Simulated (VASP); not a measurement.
These are PBE GGA, VASP's PBE PAW potentials (set 64) (plane waves; VASP) values and carry that method's errors.

The input files of a VASP run:

File POSCAR:
```
AgI(100) slab
1.0
  7.6539395512   0.0000000000   0.0000000000
  0.0000000000   4.6837752931   0.0000000000
  0.0000000000   0.0000000000  27.4752605685
Ag I
6 6
Cartesian
  0.3709280597   0.0000000000  17.6894014546
  3.5872722768   2.3418876466  17.1755050958
  7.6095373609   2.3418876466  14.4158367075
  3.7825675853   0.0000000000  13.0594238610
  7.4142420524   0.0000000000  10.2997554727
  4.1978978353   2.3418876466   9.7858591139
  2.9417985987   0.0000000000  18.6170608294
  6.5891326327   2.3418876466  17.0990248424
  2.8198921688   2.3418876466  14.4208302894
  6.6468619444   0.0000000000  13.0544302791
  2.7621628571   0.0000000000  10.3762357261
  6.7687683743   2.3418876466   8.8581997391
```

INCAR:
```
! general
SYSTEM  = AgI(100) slab
PREC    = Normal
ENCUT   = 400
LREAL   = .False.
LASPH   = .True.   ! aspherical one-centre terms

! electronic loop
EDIFF   = 1E-6
NELM    = 100
NELMIN  = 4
ALGO    = Normal   ! blocked Davidson
LMAXMIX = 4

! smearing
ISMEAR  = 0   ! Gaussian
SIGMA   = 0.05

! functional
GGA     = PE

! output
LWAVE   = .False.
LCHARG  = .False.
LORBIT  = 11   ! lm-projected
LVHAR   = .True.

! other
LDIPOL  = .True.
IDIPOL  = 3
DIPOL   = 0.5 0.5 0.5
```

**KPOINTS**
```
Automatic mesh
0
Gamma
3 4 1
0 0 0
```

POTCAR, in this order: Ag I (PBE.64 set). Program: vasp_std. Read from the step before: WAVECAR.

The resulting files:

### OUTCAR
```
 ion  position               nearest neighbor table
   1  0.048  0.000  0.644-   7 2.73   8 2.81   8 2.81
   2  0.469  0.500  0.625-   7 2.82   7 2.82   9 2.86   8 3.00
   3  0.994  0.500  0.525-   9 2.86   8 2.87  10 2.87  10 2.87
   4  0.494  0.000  0.475-  10 2.86  11 2.87   9 2.87   9 2.87
   5  0.969  0.000  0.375-  12 2.82  12 2.82  10 2.86  11 3.00
   6  0.548  0.500  0.356-  12 2.73  11 2.81  11 2.81
   7  0.384  0.000  0.678-   1 2.73   2 2.82   2 2.82
   8  0.861  0.500  0.622-   1 2.81   1 2.81   3 2.87   2 3.00
   9  0.368  0.500  0.525-   2 2.86   3 2.86   4 2.87   4 2.87
  10  0.868  0.000  0.475-   5 2.86   4 2.86   3 2.87   3 2.87
  11  0.361  0.000  0.378-   6 2.81   6 2.81   4 2.87   5 3.00
  12  0.884  0.500  0.322-   6 2.73   5 2.82   5 2.82
  LATTYP: Found a simple orthorhombic cell.
 ALAT       =     4.6837752931
 B/A-ratio  =     1.6341389311
 C/A-ratio  =     5.8660501090
 Subroutine PRICEL returns:
 Original cell was already a primitive cell.
 Subroutine GETGRP returns: Found  4 space group operations
The static configuration has the point symmetry C_1h.
 The point group associated with its full space group is C_2v.
The dynamic configuration has the point symmetry C_1h.
 Subroutine INISYM returns: Found  4 space group operations
 Subroutine IBZKPT returns following result:
 Found      6 irreducible k-points:

 Following reciprocal coordinates:
            Coordinates               Weight
  0.000000  0.000000  0.000000      1.000000
  0.333333  0.000000  0.000000      2.000000
  0.000000  0.250000  0.000000      2.000000
  0.333333  0.250000  0.000000      4.000000
  0.000000  0.500000  0.000000      1.000000
  0.333333  0.500000  0.000000      2.000000
   k-points           NKPTS =      6   k-points in BZ     NKDIM =      6   number of bands    NBANDS=     64
   number of dos      NEDOS =    301   number of ions     NIONS =     12
   total plane-waves  NPLWV = 134400
   dimension x,y,z NGX =    40 NGY =   24 NGZ =  140
   dimension x,y,z NGXF=    80 NGYF=   48 NGZF=  280
...
```

### OSZICAR
```
       N       E                     dE             d eps       ncg     rms          rms(c)
DAV:   1    -0.284103426571E+02   -0.28410E+02   -0.24621E-05   864   0.166E-02    0.832E-03
DAV:   2    -0.284103411754E+02    0.14817E-05   -0.58736E-06   776   0.924E-03    0.532E-03
DAV:   3    -0.284103408617E+02    0.31366E-06   -0.10139E-06   568   0.307E-03    0.397E-03
DAV:   4    -0.284103408049E+02    0.56833E-07   -0.34549E-07   528   0.242E-03
   1 F= -.28410341E+02 E0= -.28410341E+02  d E =-.134903E-11
```

File OUTCAR:
```
------------------------ aborting loop because EDIFF is reached ----------------------------------------
  FORCE on cell =-STRESS in cart. coord.  units (eV):
  Direction    XX          YY          ZZ          XY          YZ          ZX
  --------------------------------------------------------------------------------------
  Total       -0.2683954     -0.5478912     -0.1877295      0.0000000      0.0000000      0.0000000
  in kB       -0.4365789     -0.8912139     -0.3053657      0.0000000      0.0000000      0.0000000
  external PRESSURE =      -0.5443862 kB  Pullay stress =       0.0000000 kB
  volume of cell :      984.97
      direct lattice vectors                 reciprocal lattice vectors
     7.653939551  0.000000000  0.000000000     0.130651672  0.000000000  0.000000000
     0.000000000  4.683775293  0.000000000     0.000000000  0.213502984  0.000000000
     0.000000000  0.000000000 27.475260569     0.000000000  0.000000000  0.036396379
 POSITION                                       TOTAL-FORCE (eV/Angst)
 -----------------------------------------------------------------------------------
      0.37093      0.00000     17.68940        -0.004852      0.000000     -0.019233
      3.58727      2.34189     17.17551         0.025306      0.000000      0.011779
      7.60954      2.34189     14.41584        -0.008072      0.000000      0.000705
      3.78257      0.00000     13.05942        -0.008072      0.000000     -0.000705
      7.41424      0.00000     10.29976         0.025306      0.000000     -0.011779
      4.19790      2.34189      9.78586        -0.004852      0.000000      0.019233
      2.94180      0.00000     18.61706        -0.022003      0.000000      0.010916
      6.58913      2.34189     17.09902         0.010344      0.000000      0.012387
      2.81989      2.34189     14.42083        -0.000723      0.000000      0.001438
      6.64686      0.00000     13.05443        -0.000723      0.000000     -0.001438
      2.76216      0.00000     10.37624         0.010344      0.000000     -0.012387
      6.76877      2.34189      8.85820        -0.022003      0.000000     -0.010916
 -----------------------------------------------------------------------------------
    total drift:                               -0.003777      0.000000     -0.000000
  FREE ENERGIE OF THE ION-ELECTRON SYSTEM (eV)
  ---------------------------------------------------
  free  energy   TOTEN  =       -28.4103408049 eV

  energy  without entropy=      -28.4103408049  energy(sigma->0) =      -28.41034080

 total charge

# of ion       s       p       d       tot
------------------------------------------
    1        0.311   0.186   9.296   9.793
    2        0.290   0.195   9.301   9.785
    3        0.285   0.197   9.301   9.783
    4        0.285   0.197   9.301   9.783
    5        0.290   0.195   9.301   9.785
    6        0.311   0.186   9.296   9.793
    7        1.501   2.756   0.026   4.282
    8        1.500   2.748   0.029   4.278
    9        1.499   2.752   0.029   4.280
   10        1.499   2.752   0.029   4.280
   11        1.500   2.748   0.029   4.278
   12        1.501   2.756   0.026   4.282
--------------------------------------------------
tot         10.772  17.667  55.962  84.402
```
(Selected blocks of OUTCAR.)

The cell is a thin slab with vacuum, built from AgI (wurtzite): (100) face.
